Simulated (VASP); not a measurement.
VASP runs on InS (space group Pnnm) share one base input (PBEsol GGA, plane waves, VASP's PBE PAW potentials (set 64)) and change the settings named in each case.

**KPOINTS**
```
Automatic mesh
0
Gamma
3 2 4
0 0 0
```

File POSCAR:
```
InS
1
    4.7069700000     0.0000000000     0.0000000000
    0.0000000000    10.6511500000     0.0000000000
    0.0000000000     0.0000000000     3.9549300000
In S
4 4
Direct
  0.3742500000   0.6193400000   0.5000000000
  0.6257500000   0.3806600000   0.5000000000
  0.8742500000   0.8806600000   0.0000000000
  0.1257500000   0.1193400000   0.0000000000
  0.5387100000   0.8450200000   0.5000000000
  0.4612900000   0.1549800000   0.5000000000
  0.0387100000   0.6549800000   0.0000000000
  0.9612900000   0.3450200000   0.0000000000
```

INCAR:
```
# general
SYSTEM  = InS
PREC    = Accurate
ENCUT   = 300   # plane-wave cut-off (eV)
LREAL   = .False.
LASPH   = .True.   # aspherical one-centre terms

# electronic loop
EDIFF   = 1E-6   # SCF stop (eV)
NELM    = 100
ALGO    = Normal   # blocked Davidson
LMAXMIX = 4

# smearing
ISMEAR  = 0   # Gaussian
SIGMA   = 0.01

# functional
GGA     = PS   # PBEsol

# ions
ISIF    = 2

# output
LWAVE   = .False.
LCHARG  = .False.
```

POTCAR, in this order: In_d S (PBE.64 set). Program: vasp_std.

| change | E(σ→0) (eV/atom) | pressure (GPa) |
|---|---|---|
| base run | -4.1988 | -1.67 |
| GGA removed, POTCAR In_d S (LDA.64 set) | -4.4653 | -3.50 |
| GGA_COMPAT = .FALSE., LNONCOLLINEAR = .TRUE., LSORBIT = .TRUE., MAGMOM = 0.0 0.0 0.0 0.0 0.0 0.0 0.0 0.0 0.0 0.0 0.0 0.0 0.0 0.0 0.0 0.0 0.0 0.0 0.0 0.0 0.0 0.0 0.0 0.0, program vasp_ncl | -4.2158 | -1.68 |
| KPOINTS 4×2×5 Γ-centred mesh | -4.2006 | -1.68 |
 Energies of different potentials or functionals have different zeros.  Unless said otherwise, spin-orbit coupling is left out, though it shifts the bands of the heavy elements here. At 300 eV the pressure can carry a Pulay error.

Left out are runs that ran out of time, are held back, or changed the cell or the kind of run, fixed moments of cells without a moment, rows past the twelfth, gaps on odd meshes, pressures of charged cells and columns that move by less than the noise.

The structure comes from a computed database's InS entry (Pnnm); how it stands against other phases isn't given here. The cell was not relaxed at this level.
